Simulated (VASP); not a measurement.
Level of theory: rev-vdW-DF2, VASP's PBE PAW potentials (set 64) (plane waves; VASP 6.6.1).

VASP ran on this input.

**INCAR**
```
AGGAC  =  0.0
ALGO  =  Normal
EDIFF  =  1E-7
ENCUT  =  520
GGA  =  MK
ICHARG  =  11
ISMEAR  =  0
LASPH  =  T
LCHARG  =  F
LORBIT  =  11
LREAL  =  F
LUSE_VDW  =  T
LWAVE  =  F
NELM  =  100
PARAM1  =  0.1234568
PARAM2  =  0.7114
PREC  =  Accurate
SIGMA  =  0.05
SYSTEM  =  K2S
ZAB_VDW  =  -1.8867
```

File KPOINTS:
```
k-points along high-symmetry lines
15
Line-mode
Reciprocal
  0.000000   0.000000   0.000000 ! GAMMA
  0.500000   0.000000   0.500000 ! X

  0.500000   0.000000   0.500000 ! X
  0.625000   0.250000   0.625000 ! U

  0.375000   0.375000   0.750000 ! K
  0.000000   0.000000   0.000000 ! GAMMA

  0.000000   0.000000   0.000000 ! GAMMA
  0.500000   0.500000   0.500000 ! L

  0.500000   0.500000   0.500000 ! L
  0.500000   0.250000   0.750000 ! W

  0.500000   0.250000   0.750000 ! W
  0.500000   0.000000   0.500000 ! X
```

### POSCAR
```
K2S
5.2115490
  0.0000000000   0.7071068043   0.7071068043
  0.7071068043   0.0000000000   0.7071068043
  0.7071068043   0.7071068043   0.0000000000
K S
2 1
direct
  0.2500000000   0.2500000000   0.2500000000
  0.7500000000   0.7500000000   0.7500000000
  0.0000000000   0.0000000000   0.0000000000
```

POTCAR, in this order: K_sv S (PBE.64 set). Program: vasp_std. Read from the step before: CHGCAR.

What VASP printed:

**OUTCAR**
```
 ion  position               nearest neighbor table
   1  0.250  0.250  0.250-   3 3.19   3 3.19   3 3.19   3 3.19   2 3.69   2 3.69   2 3.69   2 3.69
                             2 3.69   2 3.69
   2  0.750  0.750  0.750-   3 3.19   3 3.19   3 3.19   3 3.19   1 3.69   1 3.69   1 3.69   1 3.69
                             1 3.69   1 3.69
   3  0.000  0.000  0.000-   1 3.19   2 3.19   2 3.19   2 3.19   2 3.19   1 3.19   1 3.19   1 3.19
  LATTYP: Found a face centered cubic cell.
 ALAT       =     7.3702435172
 Subroutine PRICEL returns:
 Original cell was already a primitive cell.
 Subroutine GETGRP returns: Found 48 space group operations
The static configuration has the point symmetry O_h .
The dynamic configuration has the point symmetry O_h .
 Subroutine INISYM returns: Found 48 space group operations
   k-points           NKPTS =     90   k-points in BZ     NKDIM =     90   number of bands    NBANDS=     16
   number of dos      NEDOS =    301   number of ions     NIONS =      3
   total plane-waves  NPLWV =  64000
   dimension x,y,z NGX =    40 NGY =   40 NGZ =   40
   dimension x,y,z NGXF=    80 NGYF=   80 NGZF=   80
   ions per type =               2   1
   PREC   = accura    normal or accurate (medium, high low for compatibility)
   ISTART =      0    job   : 0-new  1-cont  2-samecut
   ICHARG =     11    charge: 1-file 2-atom 10-const
   ISPIN  =      1    spin polarized calculation?
   LNONCOLLINEAR =      F non collinear calculations
...
```

OSZICAR:
```
       N       E                     dE             d eps       ncg     rms          rms(c)
DAV:   1     0.156116308994E+03    0.15612E+03   -0.11241E+04  2880   0.129E+03
DAV:   2     0.964747343546E+01   -0.14647E+03   -0.14486E+03  2952   0.342E+02
DAV:   3    -0.383017622319E+01   -0.13478E+02   -0.13346E+02  5456   0.788E+01
DAV:   4    -0.423094100799E+01   -0.40076E+00   -0.40066E+00  4032   0.123E+01
DAV:   5    -0.424856043852E+01   -0.17619E-01   -0.17619E-01  4864   0.164E+00
DAV:   6    -0.424869922272E+01   -0.13878E-03   -0.13878E-03  4096   0.187E-01
DAV:   7    -0.424870294979E+01   -0.37271E-05   -0.37270E-05  4976   0.222E-02
DAV:   8    -0.424870304185E+01   -0.92061E-07   -0.92070E-07  4440   0.383E-03
   1 F= -.42487030E+01 E0= -.42487030E+01  d E =-.187693E-11
```

File OUTCAR:
```
 val. band max:       -0.4076735599   @ k =   0.5000   0.0000   0.5000

 cond. band min:       1.8039336876   @ k =   0.0000   0.0000   0.0000



 k-point     1 :       0.0000    0.0000    0.0000
  band No.  band energies     occupation
      1     -29.5069      2.00000
      2     -29.4182      2.00000
      3     -13.1721      2.00000
      4     -13.1721      2.00000
      5     -13.1721      2.00000
      6     -12.9216      2.00000
      7     -12.9216      2.00000
      8     -12.9216      2.00000
      9     -10.0278      2.00000
     10      -0.6213      2.00000
     11      -0.6213      2.00000
     12      -0.6213      2.00000
     13       1.8039      0.00000
     14       4.9928      0.00000
     15       4.9928      0.00000
     16       6.9418      0.00000

 k-point     2 :       0.0357    0.0000    0.0357
  band No.  band energies     occupation
      1     -29.5065      2.00000
      2     -29.4185      2.00000
      3     -13.1729      2.00000
      4     -13.1729      2.00000
      5     -13.1682      2.00000
      6     -12.9281      2.00000
      7     -12.9211      2.00000
      8     -12.9211      2.00000
      9     -10.0239      2.00000
     10      -0.6380      2.00000
     11      -0.6184      2.00000
     12      -0.6184      2.00000
     13       1.8443      0.00000
     14       4.9843      0.00000
     15       5.0030      0.00000
     16       6.9371      0.00000

 k-point     3 :       0.0714    0.0000    0.0714
  band No.  band energies     occupation
      1     -29.5053      2.00000
      2     -29.4196      2.00000
      3     -13.1754      2.00000
      4     -13.1754      2.00000
      5     -13.1566      2.00000
      6     -12.9473      2.00000
      7     -12.9196      2.00000
      8     -12.9196      2.00000
      9     -10.0125      2.00000
     10      -0.6844      2.00000
     11      -0.6100      2.00000
     12      -0.6100      2.00000
     13       1.9608      0.00000
     14       4.9549      0.00000
...
```

The density is held fixed in this step, so its total energy and stress have no physical meaning.

The compound is K2S in the antifluorite structure. It was relaxed first.
